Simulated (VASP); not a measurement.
Level of theory: PBEsol GGA, VASP's PBE PAW potentials (set 64) (plane waves; VASP).

Input for VASP

**INCAR**
```
SYSTEM=MnSb
PREC=Accurate; ENCUT=500; LREAL=.FALSE.
LASPH=.TRUE.
EDIFF=1E-6; NELM=100; ALGO=Normal
LMAXMIX=4
ISMEAR=1; SIGMA=0.1
GGA=PS
MAGMOM=2*2.8 2*-0.1
ISPIN=2
IBRION=2; NSW=40; ISIF=3
EDIFFG=-0.02; PSTRESS=300
LWAVE=.FALSE.; LCHARG=.FALSE.; LORBIT=10
```

KPOINTS:
```
Automatic mesh
0
Gamma
9 9 6
0 0 0
```

POSCAR:
```
MnSb
1
    1.8872812485    -3.2688671154     0.0000000000
    1.8872812485     3.2688671154     0.0000000000
    0.0000000000     0.0000000000     5.1397455636
Mn Sb
2 2
Direct
  0.0000000000   0.0000000000   0.5000000000
  0.0000000000   0.0000000000   0.0000000000
  0.3333330000   0.6666670000   0.2500000000
  0.6666670000   0.3333330000   0.7500000000
```

POTCAR, in this order: Mn_pv Sb (PBE.64 set). Program: vasp_std.

Output of the run:

File OSZICAR:
```
       N       E                     dE             d eps       ncg     rms          rms(c)
DAV:   1     0.335541326033E+03    0.33554E+03   -0.18615E+04  5152   0.148E+03
DAV:   2    -0.120190937522E+02   -0.34756E+03   -0.33686E+03  4891   0.419E+02
DAV:   3    -0.292989813538E+02   -0.17280E+02   -0.16783E+02  5697   0.105E+02
DAV:   4    -0.296415022112E+02   -0.34252E+00   -0.34165E+00  5367   0.148E+01
DAV:   5    -0.296491589461E+02   -0.76567E-02   -0.76561E-02  5583   0.241E+00    0.189E+01
DAV:   6    -0.298782173210E+02   -0.22906E+00   -0.24867E+01  5230   0.536E+01    0.140E+01
DAV:   7    -0.280039797177E+02    0.18742E+01   -0.10278E+01  5115   0.363E+01    0.641E+00
DAV:   8    -0.279187149234E+02    0.85265E-01   -0.55657E-01  4983   0.515E+00    0.212E+00
DAV:   9    -0.279024897924E+02    0.16225E-01   -0.78222E-02  5311   0.273E+00    0.625E-01
DAV:  10    -0.279030206820E+02   -0.53089E-03   -0.39391E-03  5069   0.588E-01    0.356E-01
DAV:  11    -0.279032380088E+02   -0.21733E-03   -0.76904E-04  5523   0.225E-01    0.143E-01
DAV:  12    -0.279032624554E+02   -0.24447E-04   -0.21423E-04  5274   0.107E-01    0.717E-02
DAV:  13    -0.279032522350E+02    0.10220E-04   -0.47382E-05  5610   0.509E-02    0.237E-02
DAV:  14    -0.279032524187E+02   -0.18368E-06   -0.50145E-06  4604   0.192E-02
   1 F= -.16028729E+02 E0= -.16027865E+02  d E =-.160287E+02  mag=     4.0039
       N       E                     dE             d eps       ncg     rms          rms(c)
DAV:   1    -0.412005452800E+02   -0.13297E+02   -0.20162E+02  5068   0.169E+02    0.444E+01
DAV:   2    -0.376485330450E+02    0.35520E+01   -0.17896E+02  4980   0.144E+02    0.323E+01
DAV:   3    -0.271303092933E+02    0.10518E+02   -0.10159E+02  4996   0.964E+01    0.132E+01
DAV:   4    -0.263557832565E+02    0.77453E+00   -0.40764E+00  5066   0.155E+01    0.722E+00
DAV:   5    -0.261571647066E+02    0.19862E+00   -0.23966E-01  5596   0.443E+00    0.524E+00
DAV:   6    -0.260269306035E+02    0.13023E+00   -0.24884E-01  5358   0.458E+00    0.201E+00
DAV:   7    -0.260244510565E+02    0.24795E-02   -0.24347E-02  5309   0.120E+00    0.144E+00
DAV:   8    -0.260251225748E+02   -0.67152E-03   -0.53933E-03  5104   0.663E-01    0.625E-01
DAV:   9    -0.260259793694E+02   -0.85679E-03   -0.27583E-03  5354   0.435E-01    0.205E-01
DAV:  10    -0.260265878423E+02   -0.60847E-03   -0.11020E-03  5308   0.248E-01    0.191E-01
DAV:  11    -0.260276929241E+02   -0.11051E-02   -0.92317E-03  5219   0.836E-01    0.451E-01
DAV:  12    -0.260277516334E+02   -0.58709E-04   -0.84651E-04  5276   0.205E-01    0.376E-01
DAV:  13    -0.260276529440E+02    0.98689E-04   -0.59236E-04  5228   0.214E-01    0.161E-01
DAV:  14    -0.260276367568E+02    0.16187E-04   -0.99759E-05  5365   0.887E-02    0.279E-02
DAV:  15    -0.260276519588E+02   -0.15202E-04   -0.39045E-05  5199   0.540E-02    0.384E-02
DAV:  16    -0.260276530915E+02   -0.11327E-05   -0.15722E-05  5303   0.322E-02    0.248E-02
DAV:  17    -0.260276526373E+02    0.45414E-06   -0.15149E-06  2748   0.114E-02
   2 F= -.15791911E+02 E0= -.15792008E+02  d E =0.236818E+00  mag=     1.4667
       N       E                     dE             d eps       ncg     rms          rms(c)
DAV:   1    -0.349232430799E+02   -0.88956E+01   -0.85477E+01  4906   0.122E+02    0.279E+01
DAV:   2    -0.420137640424E+02   -0.70905E+01   -0.20292E+02  5276   0.131E+02    0.324E+01
DAV:   3    -0.275254804304E+02    0.14488E+02   -0.45032E+01  4935   0.633E+01    0.589E+00
DAV:   4    -0.273747644722E+02    0.15072E+00   -0.18537E+00  5525   0.954E+00    0.407E+00
DAV:   5    -0.273395468249E+02    0.35218E-01   -0.12454E-01  5233   0.229E+00    0.185E+00
DAV:   6    -0.273493524763E+02   -0.98057E-02   -0.37993E-02  5485   0.144E+00    0.142E+00
DAV:   7    -0.273626460088E+02   -0.13294E-01   -0.11087E-02  5264   0.802E-01    0.942E-01
DAV:   8    -0.273774693420E+02   -0.14823E-01   -0.42180E-02  5298   0.167E+00    0.691E-01
DAV:   9    -0.273795631136E+02   -0.20938E-02   -0.36277E-03  5047   0.418E-01    0.650E-01
DAV:  10    -0.273782472625E+02    0.13159E-02   -0.38888E-04  5153   0.184E-01    0.674E-01
DAV:  11    -0.273828723929E+02   -0.46251E-02   -0.62228E-03  5356   0.736E-01    0.457E-01
DAV:  12    -0.273833062650E+02   -0.43387E-03   -0.40326E-03  5641   0.526E-01    0.205E-01
DAV:  13    -0.273835745898E+02   -0.26832E-03   -0.93437E-04  5162   0.298E-01    0.938E-02
DAV:  14    -0.273835494123E+02    0.25177E-04   -0.15998E-04  5118   0.137E-01    0.818E-02
DAV:  15    -0.273835871279E+02   -0.37716E-04   -0.50164E-05  5197   0.710E-02    0.184E-02
DAV:  16    -0.273835848136E+02    0.23144E-05   -0.99143E-06  4928   0.212E-02    0.158E-02
DAV:  17    -0.273835862925E+02   -0.14790E-05   -0.12495E-06  2910   0.116E-02    0.764E-03
DAV:  18    -0.273835864039E+02   -0.11136E-06   -0.78987E-07  2744   0.717E-03
   3 F= -.16154015E+02 E0= -.16153794E+02  d E =-.125286E+00  mag=     3.2938
       N       E                     dE             d eps       ncg     rms          rms(c)
DAV:   1    -0.274083412925E+02   -0.24755E-01   -0.35929E-02  5017   0.239E+00    0.537E-01
DAV:   2    -0.274088546097E+02   -0.51332E-03   -0.38779E-02  5124   0.224E+00    0.547E-01
DAV:   3    -0.274054579204E+02    0.33967E-02   -0.10675E-02  5117   0.121E+00    0.727E-02
DAV:   4    -0.274054312709E+02    0.26650E-04   -0.35744E-04  4904   0.952E-02    0.513E-02
DAV:   5    -0.274054096824E+02    0.21588E-04   -0.76147E-05  5415   0.831E-02    0.147E-02
DAV:   6    -0.274054094558E+02    0.22657E-06   -0.20010E-06  4122   0.111E-02
   4 F= -.16154105E+02 E0= -.16153876E+02  d E =-.125375E+00  mag=     3.3032
       N       E                     dE             d eps       ncg     rms          rms(c)
DAV:   1    -0.274053536331E+02    0.56049E-04   -0.11069E-02  5051   0.830E-01    0.152E-01
DAV:   2    -0.274050187832E+02    0.33485E-03   -0.48008E-04  5503   0.227E-01    0.729E-02
DAV:   3    -0.274049658864E+02    0.52897E-04   -0.22046E-04  5295   0.145E-01    0.484E-02
DAV:   4    -0.274049497596E+02    0.16127E-04   -0.67807E-05  5229   0.923E-02    0.109E-02
DAV:   5    -0.274049489582E+02    0.80134E-06   -0.38087E-06  4183   0.191E-02
   5 F= -.16154196E+02 E0= -.16153975E+02  d E =-.912732E-04  mag=     3.2997
       N       E                     dE             d eps       ncg     rms          rms(c)
DAV:   1    -0.274052421465E+02   -0.29239E-03   -0.35070E-02  5050   0.148E+00    0.271E-01
DAV:   2    -0.274041840669E+02    0.10581E-02   -0.15193E-03  5507   0.403E-01    0.130E-01
DAV:   3    -0.274040062407E+02    0.17783E-03   -0.68819E-04  5287   0.252E-01    0.861E-02
DAV:   4    -0.274039585906E+02    0.47650E-04   -0.20756E-04  5231   0.162E-01    0.200E-02
DAV:   5    -0.274039560458E+02    0.25449E-05   -0.12274E-05  5034   0.343E-02    0.129E-02
DAV:   6    -0.274039558370E+02    0.20876E-06   -0.93047E-07  2621   0.978E-03
   6 F= -.16154219E+02 E0= -.16153999E+02  d E =-.114198E-03  mag=     3.2929
```

OUTCAR:
```
------------------------ aborting loop because EDIFF is reached ----------------------------------------
  FORCE on cell =-STRESS in cart. coord.  units (eV):
  Direction    XX          YY          ZZ          XY          YZ          ZX
  --------------------------------------------------------------------------------------
  Total       11.2249282     11.2249295     11.2498468      0.0000000     -0.0000000      0.0000000
  in kB      299.3384159    299.3384498    300.0029273      0.0000000     -0.0000000      0.0000000
  external PRESSURE =      -0.4400690 kB  Pullay stress =     300.0000000 kB
  volume of cell :       60.08
      direct lattice vectors                 reciprocal lattice vectors
     1.855927730 -3.214561307 -0.000000000     0.269407042 -0.155542219 -0.000000000
     1.855927730  3.214561307  0.000000000     0.269407042  0.155542219  0.000000000
     0.000000000 -0.000000000  5.035225560     0.000000000 -0.000000000  0.198600835
 POSITION                                       TOTAL-FORCE (eV/Angst)
 -----------------------------------------------------------------------------------
      0.00000     -0.00000      2.51761        -0.000000      0.000000      0.000000
      0.00000     -0.00000     -0.00000        -0.000000      0.000000      0.000000
      1.85593      1.07152      1.25881         0.000000      0.000000      0.000000
      1.85593     -1.07152      3.77642        -0.000000     -0.000000     -0.000000
 -----------------------------------------------------------------------------------
    total drift:                                0.000000      0.000000     -0.000000
  FREE ENERGIE OF THE ION-ELECTRON SYSTEM (eV)
  ---------------------------------------------------
  free  energy   TOTEN  =       -27.4039558370 eV

  energy  without entropy=      -27.4032969955  energy(sigma->0) =      -27.40373622
  enthalpy is  TOTEN    =       -16.1542187759 eV   P V=       11.2497370611

 total charge

# of ion       s       p       d       tot
------------------------------------------
    1        0.365   6.370   5.418  12.153
    2        0.365   6.370   5.418  12.153
    3        1.112   1.434   0.114   2.661
    4        1.112   1.434   0.114   2.661
--------------------------------------------------
tot          2.955  15.609  11.065  29.629

 magnetization (x)

# of ion       s       p       d       tot
------------------------------------------
    1        0.019   0.017   1.644   1.680
    2        0.019   0.017   1.644   1.680
    3       -0.012  -0.063   0.005  -0.070
    4       -0.012  -0.063   0.005  -0.070
--------------------------------------------------
tot          0.014  -0.093   3.298   3.219

 reached required accuracy - stopping structural energy minimisation
```
(Selected blocks of OUTCAR.)

File CONTCAR:
```
MnSb
   1.00000000000000
     1.8559277304280848   -3.2145613068269214   -0.0000000000000000
     1.8559277304280848    3.2145613068269214    0.0000000000000000
     0.0000000000000000   -0.0000000000000000    5.0352255599281452
  Mn              Sb
     2     2
Direct
     0.0000000000000000    0.0000000000000000    0.5000000000000000
     0.0000000000000000    0.0000000000000000    0.0000000000000000
     0.3333330000000032    0.6666669999999968    0.2500000000000000
     0.6666669999999968    0.3333330000000032    0.7500000000000000
```

File OUTCAR:
```
 val. band max:       11.9555811098   @ k =   0.2222  -0.0000   0.1667

 cond. band min:      11.9654172377   @ k =   0.3333   0.3333   0.0000


 Fermi energy:        11.9615894926

 spin component 1

 k-point     1 :       0.0000    0.0000    0.0000
  band No.  band energies     occupation
      1     -36.4855      1.00000
      2     -36.3797      1.00000
      3     -36.3797      1.00000
      4     -36.3393      1.00000
      5     -36.3393      1.00000
      6     -36.1215      1.00000
      7      -1.8066      1.00000
      8       3.3720      1.00000
      9       4.9500      1.00000
     10       7.6254      1.00000
     11       7.6254      1.00000
     12       8.7950      1.00000
     13       9.4121      1.00000
     14       9.4121      1.00000
     15      10.2722      1.00000
     16      10.2722      1.00000
     17      11.5287      1.00000
     18      11.5287      1.00000
     19      13.5624     -0.00000
     20      13.5625     -0.00000
     21      13.8294     -0.00000
     22      15.8305      0.00000
     23      16.6966      0.00000
     24      16.6966      0.00000
     25      16.7027      0.00000

 k-point     2 :       0.1111    0.0000    0.0000
  band No.  band energies     occupation
      1     -36.4850      1.00000
      2     -36.3815      1.00000
      3     -36.3802      1.00000
      4     -36.3404      1.00000
      5     -36.3394      1.00000
      6     -36.1213      1.00000
      7      -1.6206      1.00000
      8       3.3261      1.00000
      9       5.1599      1.00000
     10       7.5812      1.00000
     11       7.6877      1.00000
     12       8.7407      1.00000
     13       9.2474      1.00000
     14       9.3017      1.00000
     15      10.0800      1.00000
     16      10.3315      1.00000
     17      11.4950      1.00000
     18      11.5299      1.00000
     19      12.6606     -0.00000
     20      13.1333     -0.00000
     21      13.7322     -0.00000
...
```

Energy and stress use the plane-wave basis of the starting cell. Unless said otherwise, spin-orbit coupling is left out, though it shifts the bands of the heavy elements here.

The compound is MnSb in the NiAs type structure. This run relaxes it under an external pressure of 30 GPa. Symmetry was kept, so distortions that lower it aren't found.
